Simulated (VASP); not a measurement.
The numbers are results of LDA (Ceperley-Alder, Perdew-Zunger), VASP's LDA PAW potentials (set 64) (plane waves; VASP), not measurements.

Input for VASP

### POSCAR
```
BaSi2
1
    8.9158890000     0.0000000000     0.0000000000
    0.0000000000     6.7037870000     0.0000000000
    0.0000000000     0.0000000000    11.5019150000
Ba Si
8 16
Direct
  0.8407400000   0.2500000000   0.9049800000
  0.1592600000   0.7500000000   0.0950200000
  0.6592600000   0.7500000000   0.4049800000
  0.3407400000   0.2500000000   0.5950200000
  0.0145100000   0.2500000000   0.3072000000
  0.9854900000   0.7500000000   0.6928000000
  0.4854900000   0.7500000000   0.8072000000
  0.5145100000   0.2500000000   0.1928000000
  0.8049600000   0.5740300000   0.1440100000
  0.1950400000   0.4259700000   0.8559900000
  0.6950400000   0.4259700000   0.6440100000
  0.3049600000   0.5740300000   0.3559900000
  0.3049600000   0.9259700000   0.3559900000
  0.6950400000   0.0740300000   0.6440100000
  0.1950400000   0.0740300000   0.8559900000
  0.8049600000   0.9259700000   0.1440100000
  0.3009000000   0.7500000000   0.5331400000
  0.6991000000   0.2500000000   0.4668600000
  0.1991000000   0.2500000000   0.0331400000
  0.8009000000   0.7500000000   0.9668600000
  0.0856700000   0.7500000000   0.4104200000
  0.9143300000   0.2500000000   0.5895800000
  0.4143300000   0.2500000000   0.9104200000
  0.5856700000   0.7500000000   0.0895800000
```

### KPOINTS
```
Automatic mesh
0
Gamma
2 2 1
0 0 0
```

INCAR:
```
! general
SYSTEM =BaSi2
PREC   =Accurate
ENCUT  =300   ! plane-wave cut-off (eV)
LREAL  =Auto   ! projection in real space or not
LASPH  =.TRUE.

! electronic loop
EDIFF  =1E-6   ! SCF stop (eV)
NELM   =100
ALGO   =Normal   ! blocked Davidson
LMAXMIX=4

! smearing
ISMEAR =0
SIGMA  =0.01   ! width (eV)

! ions
ISIF   =2   ! forces and stress, cell fixed

! output
LWAVE  =.FALSE.
LCHARG =.FALSE.
```

POTCAR, in this order: Ba_sv Si (LDA.64 set). Program: vasp_std.

At this cut-off the stress carries a Pulay error, which pulls relaxed volumes low. Unless said otherwise, spin-orbit coupling is left out, though it shifts the bands of the heavy elements here.

Predict the energy per atom (σ→0), pressure, band gap (on the k-mesh).

```json
{
 "energy per atom (σ→0)": "-5.087 eV/atom",
 "band gap (on the k-mesh)": "0.99 eV",
 "pressure": "-10.1 kbar"
}
```

OSZICAR:
```
...
DAV:   9    -0.122101354614E+03   -0.10665E-02   -0.91401E-02   816   0.727E-01    0.332E-01
DAV:  10    -0.122098312390E+03    0.30422E-02   -0.23143E-02   794   0.335E-01    0.182E-01
DAV:  11    -0.122098624052E+03   -0.31166E-03   -0.32857E-03   824   0.133E-01    0.821E-02
DAV:  12    -0.122098565391E+03    0.58662E-04   -0.25933E-04   842   0.378E-02    0.355E-02
DAV:  13    -0.122098563032E+03    0.23585E-05   -0.78732E-05   904   0.190E-02    0.617E-03
DAV:  14    -0.122098563523E+03   -0.49075E-06   -0.10409E-05   664   0.685E-03    0.236E-03
DAV:  15    -0.122098563341E+03    0.18215E-06   -0.88355E-07   440   0.264E-03
   1 F= -.12209856E+03 E0= -.12209856E+03  d E =-.145380E-16
```

The structure comes from a computed database's BaSi2 entry; how it stands against other phases isn't given here. The cell was not relaxed at this level. The k-mesh is coarse (spacing up to 0.55 per Å, 2π included), so the numbers may not be converged in it.
